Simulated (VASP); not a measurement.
## VASP 6.6.1 run: PbS

INCAR

```
LWAVE = .FALSE.
NELM = 81
EDIFF = 1E-7
GGA = PE
PREC = Accurate
NBANDS = 17
IBRION = -1
SIGMA = 0.02
ENCUT = 520
NSW = 0
ISIF = 2
LCHARG = .FALSE.
LREAL = .FALSE.
ISMEAR = -5
LASPH = .TRUE.
```

KPOINTS

```
KPOINTS created by Atomic Simulation Environment
0
Gamma
2 1 1
0 0 0
```

POSCAR

```
Pb S
 1.0000000000000000
     0.0399758582000000    2.9973362076000001    2.9973362076000001
     2.9973362076000001    0.0399758582000000    2.9973362076000001
     2.9973362076000001    2.9973362076000001    0.0399758582000000
 Pb  S
   1   1
Cartesian
  0.0000000000000000  0.0000000000000000  0.0000000000000000
  3.0173241366999992  3.0173241366999997  3.0173241366999997
```

The recommended PBE PAW datasets give the neutral cell 20 valence electrons.

Command

```
mpirun -np 1 vasp_std
```

Standard output (part)

```
POSCAR found type information on POSCAR PbS
 POSCAR found :  2 types and       2 ions
 LDA part: xc-table for (Slater+PW92), standard interpolation
|     Your reciprocal lattice and k-lattice belong to different lattice       |
|     classes:                                                                |
|        The reciprocal lattice is rhombohedral (trigonal),                   |
|        whereas your k-lattice is base-centered monoclinic.                  |
|     Results are often still useful ...                                      |
|     EEEEEEE  RRRRRR   RRRRRR   OOOOOOO  RRRRRR      ###     ###     ###     |
|     E        R     R  R     R  O     O  R     R     ###     ###     ###     |
|     E        R     R  R     R  O     O  R     R     ###     ###     ###     |
|     EEEEE    RRRRRR   RRRRRR   O     O  RRRRRR       #       #       #      |
|     E        R    R   R    R   O     O  R    R      ###     ###     ###     |
|     EEEEEEE  R     R  R     R  OOOOOOO  R     R     ###     ###     ###     |
|     IBZKPT: tetrahedron method fails for NKPT<4. NKPT = 2                   |
|       ---->  I REFUSE TO CONTINUE WITH THIS SICK JOB ... BYE!!! <----       |
```

VASP stopped before the first electronic step.

The fault: tetrahedra on too few k points.

The run took about 0.8 s on one core of a shared host (Intel Xeon Platinum 8488C).
